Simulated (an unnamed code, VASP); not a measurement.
# SbRu16: VASP beside the unnamed code, part 2 of 3

One calculation is typed for both programs; each brings its own data sets. How far apart do they land? Of the first pair: The structure shown is the start of the unnamed-code relaxation below; VASP solves that cell, so the two are compared at the walk's first step.

VASP 6.6.1 and the unnamed code.

So far: The structure; the unnamed code: relaxation, PBE.

## (3) VASP: single point, PBE, start cell, pair 1

Level of this step: PBE; plane waves and PAW (Sb, Ru_pv) (VASP).

The same cell, functional, mesh and smearing now go to VASP, with its own data sets.

Lines of VASP's logs that name or quote its potential files are left out.

Input file INCAR:

```
SYSTEM = SbRu16
PREC = Accurate
ENCUT = 400
EDIFF = 1E-06
NELM = 120
ISMEAR = -1
SIGMA = 0.05
LREAL = .FALSE.
ALGO = Normal
GGA = PE
NBANDS = 141
LASPH = .TRUE.
LORBIT = 11
LWAVE = .FALSE.
LCHARG = .FALSE.
ISIF = 2
LDIPOL = .TRUE.
IDIPOL = 3
DIPOL = 0.5 0.5 0.474
LVHAR = .TRUE.
GGA_COMPAT = .FALSE.
NELMDL = -8
KPAR = 4
```

Input file POSCAR:

```
SbRu16
1.0
    5.4400000000      0.0000000000      0.0000000000
    2.7200000000      4.7111781966      0.0000000000
    0.0000000000      0.0000000000     23.1700000000
Sb Ru
1 16
Direct
    0.3362864299      0.3333333902      0.6763055675
    0.0000000000      0.0000000000      0.6007768666
    0.5000000000      0.0000000000      0.6007768666
    0.0000000104      0.4999999791      0.6007768666
    0.5000000104      0.4999999791      0.6007768666
    0.8333333049      0.3333333902      0.5084160552
    0.3333333049      0.3333333902      0.5084160552
    0.8333333153      0.8333333693      0.5084160552
    0.3333333153      0.8333333693      0.5084160552
    0.0000000000      0.0000000000      0.4160552438
    0.5000000000      0.0000000000      0.4160552438
    0.0000000104      0.4999999791      0.4160552438
    0.5000000104      0.4999999791      0.4160552438
    0.8333333049      0.3333333902      0.3236944325
    0.3333333049      0.3333333902      0.3236944325
    0.8333333153      0.8333333693      0.3236944325
    0.3333333153      0.8333333693      0.3236944325
```

Input file KPOINTS:

```
Automatic mesh
0
Gamma
6 6 1
0 0 0
```

The projector-augmented-wave data sets are Sb and Ru_pv (PBE family, release 64).

Launch:

```console
$ mpirun -np 4 vasp_std
```

Numbers of over 12 decimals in the logs are rounded to 6 here.

Log:

```text
[banner, memory and clock lines left out]
running    4 mpi-ranks, on    1 nodes
 distrk:  each k-point on    1 cores,    4 groups
 distr:  one band on    1 cores,    1 groups

 POSCAR found type information on POSCAR SbRu
 POSCAR found :  2 types and      17 ions
|                                                                             |
|               ----> ADVICE to this user running VASP <----                  |
|                                                                             |
|     You have a (more or less) 'large supercell' and for larger cells it     |
|     might be more efficient to use real-space projection operators.         |
|     Therefore, try LREAL= Auto in the INCAR file.                           |
|     Mind: For very accurate calculation, you might also keep the            |
|     reciprocal projection scheme (i.e. LREAL=.FALSE.).                      |
|                                                                             |

 LDA part: xc-table for (Slater+PW92), standard interpolation
 POSCAR, INCAR and KPOINTS ok, starting setup
 FFT: planning ... GRIDC
 FFT: planning ... GRID_SOFT
 FFT: planning ... GRID
 WAVECAR not read
 entering main loop
       N       E                     dE             d eps       ncg     rms          rms(c)
DAV:   1     0.205352300709E+04    0.20535E+04   -0.12807E+05  7440   0.127E+03
DAV:   2    -0.780661837926E+02   -0.21316E+04   -0.20436E+04  6156   0.416E+02
DAV:   3    -0.151804223269E+03   -0.73738E+02   -0.69246E+02  6800   0.721E+01
DAV:   4    -0.154239098704E+03   -0.24349E+01   -0.24069E+01  6728   0.114E+01
DAV:   5    -0.154355902980E+03   -0.11680E+00   -0.11673E+00  7564   0.224E+00
DAV:   6    -0.154358588104E+03   -0.26851E-02   -0.26848E-02  7088   0.353E-01
DAV:   7    -0.154358759796E+03   -0.17169E-03   -0.17169E-03  7617   0.704E-02
DAV:   8    -0.154358768133E+03   -0.83374E-05   -0.83376E-05  7248   0.141E-02    0.453E+01
DAV:   9    -0.172202327646E+03   -0.17844E+02   -0.73219E+01  6321   0.436E+01    0.462E+01
DAV:  10    -0.280698542062E+03   -0.10850E+03   -0.36430E+02  7732   0.794E+01    0.864E+01
DAV:  11    -0.175191703818E+03    0.10551E+03   -0.13027E+02  7280   0.349E+01    0.410E+01
DAV:  12    -0.160205727656E+03    0.14986E+02   -0.57868E+01  7062   0.480E+01    0.384E+01
DAV:  13    -0.147621354151E+03    0.12584E+02   -0.43925E+01  6732   0.255E+01    0.190E+01
DAV:  14    -0.143800910146E+03    0.38204E+01   -0.97151E+00  6424   0.143E+01    0.894E+00
[...]
DAV:  36    -0.143536489171E+03   -0.35116E-04   -0.13031E-06  4048   0.553E-03    0.626E-03
DAV:  37    -0.143536519801E+03   -0.30629E-04   -0.11468E-06  3971   0.561E-03    0.375E-03
DAV:  38    -0.143536553947E+03   -0.34146E-04   -0.89084E-07  4029   0.276E-03    0.496E-03
DAV:  39    -0.143536576480E+03   -0.22533E-04   -0.71452E-07  3700   0.263E-03    0.294E-03
DAV:  40    -0.143536582184E+03   -0.57042E-05   -0.15611E-07  3402   0.187E-03    0.226E-03
DAV:  41    -0.143536585913E+03   -0.37289E-05   -0.91552E-08  3190   0.960E-04    0.171E-03
DAV:  42    -0.143536588831E+03   -0.29182E-05   -0.19966E-07  3380   0.122E-03    0.639E-04
DAV:  43    -0.143536589115E+03   -0.28457E-06   -0.29265E-08  3176   0.529E-04
   1 F= -.14353659E+03 E0= -.14345388E+03  d E =-.165412E+00
```

Parts of OUTCAR (step 3):

```text
ion  position               nearest neighbor table
   1  0.336  0.333  0.676-   5 2.34   3 2.35   4 2.36
   2  0.000  0.000  0.601-   9 2.65   8 2.65   6 2.65   4 2.72   5 2.72   3 2.72   3 2.72   5 2.72
                             4 2.72
   3  0.500  0.000  0.601-   1 2.35   8 2.65   9 2.65   7 2.65   5 2.72   4 2.72   2 2.72   2 2.72
                             4 2.72   5 2.72
   4  0.000  0.500  0.601-   1 2.36   6 2.65   7 2.65   8 2.65   2 2.72   3 2.72   5 2.72   5 2.72
                             3 2.72   2 2.72
   5  0.500  0.500  0.601-   1 2.34   7 2.65   6 2.65   9 2.65   3 2.72   2 2.72   4 2.72   4 2.72
                             2 2.72   3 2.72
   6  0.833  0.333  0.508-   4 2.65  12 2.65   5 2.65  13 2.65   2 2.65  10 2.65   8 2.72   9 2.72
                             7 2.72   7 2.72   9 2.72   8 2.72
   7  0.333  0.333  0.508-   5 2.65  13 2.65  12 2.65   4 2.65   3 2.65  11 2.65   9 2.72   8 2.72
                             6 2.72   6 2.72   8 2.72   9 2.72
   8  0.833  0.833  0.508-   3 2.65  11 2.65  10 2.65   2 2.65   4 2.65  12 2.65   6 2.72   7 2.72
                             9 2.72   9 2.72   7 2.72   6 2.72
   9  0.333  0.833  0.508-   2 2.65  10 2.65   3 2.65  11 2.65   5 2.65  13 2.65   7 2.72   6 2.72
                             8 2.72   8 2.72   6 2.72   7 2.72
  10  0.000  0.000  0.416-  17 2.65  16 2.65   9 2.65   8 2.65  14 2.65   6 2.65  12 2.72  13 2.72
                            11 2.72  11 2.72  13 2.72  12 2.72
  11  0.500  0.000  0.416-  16 2.65  17 2.65   8 2.65   9 2.65  15 2.65   7 2.65  13 2.72  12 2.72
                            10 2.72  10 2.72  12 2.72  13 2.72
  12  0.000  0.500  0.416-  14 2.65  15 2.65   6 2.65   7 2.65  16 2.65   8 2.65  10 2.72  11 2.72
                            13 2.72  13 2.72  11 2.72  10 2.72
  13  0.500  0.500  0.416-  15 2.65  14 2.65   7 2.65   6 2.65  17 2.65   9 2.65  11 2.72  10 2.72
                            12 2.72  12 2.72  10 2.72  11 2.72
  14  0.833  0.333  0.324-  12 2.65  13 2.65  10 2.65  16 2.72  17 2.72  15 2.72  15 2.72  17 2.72
                            16 2.72
  15  0.333  0.333  0.324-  13 2.65  12 2.65  11 2.65  17 2.72  16 2.72  14 2.72  14 2.72  16 2.72
                            17 2.72
  16  0.833  0.833  0.324-  11 2.65  10 2.65  12 2.65  14 2.72  15 2.72  17 2.72  17 2.72  15 2.72
                            14 2.72
  17  0.333  0.833  0.324-  10 2.65  11 2.65  13 2.65  15 2.72  14 2.72  16 2.72  16 2.72  14 2.72
                            15 2.72

  LATTYP: Found a hexagonal cell.
 ALAT       =     5.4400000000
 C/A-ratio  =     4.2591911765

 Subroutine GETGRP returns: Found  1 space group operations
 (whereof  1 operations were pure point group operations)

The static configuration has the point symmetry C_1 .

 Found     20 irreducible k-points:

   k-points           NKPTS =     20   k-points in BZ     NKDIM =     20   number of bands    NBANDS=    141

   dimension x,y,z NGX =    36 NGY =   36 NGZ =  160
   dimension x,y,z NGXF=    72 NGYF=   72 NGZF=  320

   ENCUT  =  400.0 eV  29.40 Ry    5.42 a.u.   8.87  8.87 37.78*2*pi/ulx,y,z

   NELECT =     229.0000    total number of electrons

 k-points in reciprocal lattice and weights: Automatic mesh
   0.00000000  0.00000000  0.00000000       0.028
   0.16666667 -0.00000000  0.00000000       0.056
   0.16666667  0.16666667  0.00000000       0.056
   0.00000000  0.16666667  0.00000000       0.056
   0.33333333  0.00000000  0.00000000       0.056
   0.33333333  0.33333333  0.00000000       0.056
   0.00000000  0.33333333  0.00000000       0.056
   0.50000000 -0.00000000  0.00000000       0.028
   0.50000000  0.50000000  0.00000000       0.028
[...]
0.50000000 -0.33333333  0.00000000       0.056
  -0.33333333  0.33333333  0.00000000       0.056

 dipolmoment           0.000000      0.000000     -0.057600 electrons x Angstroem

 average (electrostatic) potential at core
       1 -89.8982       2 -77.6016       3 -77.4961       4 -77.4972       5 -77.4950
       6 -77.9107       7 -77.9726       8 -77.9122       9 -77.9092      10 -78.0567
      11 -77.9925      12 -77.9927      13 -77.9923      14 -77.5173      15 -77.5433
      16 -77.5175      17 -77.5171

 E-fermi :   2.1691

 k-point     1 :       0.0000    0.0000    0.0000
  band No.  band energies     occupation
    ...
    103       1.7285      1.99970
    104       1.9619      1.96875
    105       1.9645      1.96713
    106       2.2053      0.65321
    107       2.2087      0.62299
    108       2.2570      0.29377
    109       2.3226      0.08869
    110       2.3231      0.08781
    111       2.5810      0.00053
    112       2.5915      0.00043
    ...

 k-point     2 :       0.1667   -0.0000    0.0000
  band No.  band energies     occupation
    ...
    106       1.9127      1.98820
    107       1.9427      1.97863
    108       2.0432      1.85077
    109       2.1173      1.47583
    110       2.1975      0.72320
    111       2.2563      0.29759
    112       2.2996      0.13702
    113       2.3720      0.03393
    114       2.6411      0.00016
    115       2.7465      0.00002
    ...

 k-point     3 :       0.1667    0.1667    0.0000
  band No.  band energies     occupation
    ...
    106       1.9120      1.98837
    107       1.9527      1.97395
    108       2.0419      1.85418
    109       2.1129      1.50943
    110       2.1987      0.71213
    111       2.2549      0.30444
    112       2.2935      0.15346
    113       2.3757      0.03158
    114       2.6418      0.00016
    115       2.7485      0.00002
    ...

  Total       -5.6646156     -5.6636185      6.3881887      0.1934880     -0.0056816     -0.2441948
  in kB      -15.2836317    -15.2809413     17.2358955      0.5220476     -0.0153295     -0.6588592
  external PRESSURE =      -4.4428925 kB  Pullay stress =       0.0000000 kB

  energy-cutoff  :      400.00
  volume of cell :      593.82
      direct lattice vectors                 reciprocal lattice vectors
     5.440000000  0.000000000  0.000000000     0.183823529 -0.106130564  0.000000000
     2.720000000  4.711178197  0.000000000     0.000000000  0.212261128  0.000000000
     0.000000000  0.000000000 23.170000000     0.000000000  0.000000000  0.043159258

 POSITION                                       TOTAL-FORCE (eV/Angst)
 -----------------------------------------------------------------------------------
      2.73607      1.57039     15.67000        -0.142050     -0.003194      8.522984
      0.00000      0.00000     13.92000        -0.003104      0.000008     -0.509700
      2.72000      0.00000     13.92000        -0.023785     -3.231036     -2.904095
      1.36000      2.35559     13.92000        -2.712777      1.553183     -2.770159
      4.08000      2.35559     13.92000         2.886471      1.680967     -3.045058
      5.44000      1.57039     11.78000         0.004446     -0.159767      0.126685
      2.72000      1.57039     11.78000        -0.009212      0.000023      0.070107
      6.80000      3.92598     11.78000         0.137599      0.076918      0.138645
      4.08000      3.92598     11.78000        -0.139126      0.082934      0.114393
      0.00000      0.00000      9.64000        -0.001694     -0.000004     -0.838999
      2.72000      0.00000      9.64000         0.001103      0.003102     -0.408638
      1.36000      2.35559      9.64000         0.003161     -0.001189     -0.408260
      4.08000      2.35559      9.64000        -0.002275     -0.001952     -0.409066
      5.44000      1.57039      7.50000         0.000468     -0.091067      0.602880
      2.72000      1.57039      7.50000        -0.000236     -0.000002      0.512478
      6.80000      3.92598      7.50000         0.079374      0.045560      0.603621
      4.08000      3.92598      7.50000        -0.078363      0.045516      0.602181
 -----------------------------------------------------------------------------------
    total drift:                               -0.000064      0.000008      0.001618

  FREE ENERGIE OF THE ION-ELECTRON SYSTEM (eV)
  ---------------------------------------------------
  free  energy   TOTEN  =      -143.5365891154 eV

  energy  without entropy=     -143.3711771722  energy(sigma->0) =     -143.45388314

 vacuum level on the upper side and lower side of the slab         6.856         7.263

 total charge
# of ion       s       p       d       tot
------------------------------------------
    1        1.195   1.365   0.092   2.652
    2        0.370   6.215   5.929  12.514
    3        0.402   6.285   6.056  12.743
    4        0.401   6.283   6.053  12.737
    5        0.403   6.286   6.060  12.749
    6        0.398   6.303   5.942  12.643
    7        0.398   6.309   5.925  12.632
    8        0.398   6.303   5.942  12.643
    9        0.398   6.303   5.942  12.644
   10        0.400   6.306   5.914  12.621
   11        0.399   6.308   5.923  12.629
   12        0.399   6.308   5.923  12.629
   13        0.399   6.308   5.923  12.629
   14        0.382   6.210   5.924  12.516
   15        0.385   6.211   5.916  12.512
   16        0.382   6.210   5.924  12.516
   17        0.382   6.210   5.924  12.516
--------------------------------------------------
tot          7.493 101.721  95.310 204.524

[... 3 further parts left out ...]
```

This run has no spin polarisation. Its electron count is odd, so without a moment it is a metal by construction.

## (4) Side by side

Known differences besides the potentials themselves: the data sets hold 271 valence electrons in the unnamed code (on its PAW soft_1 files) and 229 in VASP; the cutoff is 420 eV in the unnamed code and 400 eV in VASP. Total energies have different zeros and are not compared.

Forces on 7 of the 17 atoms, those with the largest forces and the largest differences (eV/Å; atoms numbered as in POSCAR):

```csv
atom,"unnamed code x, y, z","VASP x, y, z"
Sb1,"-0.144, -0.003, 8.593","-0.142, -0.003, 8.523"
Ru3,"-0.024, -3.236, -2.928","-0.024, -3.231, -2.904"
Ru4,"-2.716, 1.555, -2.793","-2.713, 1.553, -2.770"
Ru5,"2.892, 1.684, -3.071","2.886, 1.681, -3.045"
Ru10,"-0.002, 0.000, -0.838","-0.002, 0.000, -0.839"
Ru14,"0.000, -0.090, 0.609","0.000, -0.091, 0.603"
Ru16,"0.078, 0.045, 0.609","0.079, 0.046, 0.604"
```

The forces differ by 12 meV/Å r.m.s., which is 0.7 % of the r.m.s. force of 1.611 eV/Å (both taken over all components). Where the cell holds vacuum, a pressure given here is an average over it and none of the material.

## (5) the unnamed code: relaxation, PBE

This run makes the geometry at which the two programs are then compared.

The structure compared here is the end of the unnamed-code relaxation.

This is the run of step 2 again, met here at its other cell.

(Continued in part 3 of 3.)

[Lines on the potential files, build, host, timing and source positions are cut from VASP's logs without a mark.]

[Logs are printed without paths, hosts, clocks, repeated set-up lines and the standing remarks that a program may print on its own settings, such as how far it seeks lower states.]

[Hosts, paths, dates, database ids (printed as entryN), source tags and the programs' standing remarks are cut or masked in the printed files.]

[VASP runs that did not converge can be left out without a line of their own.]
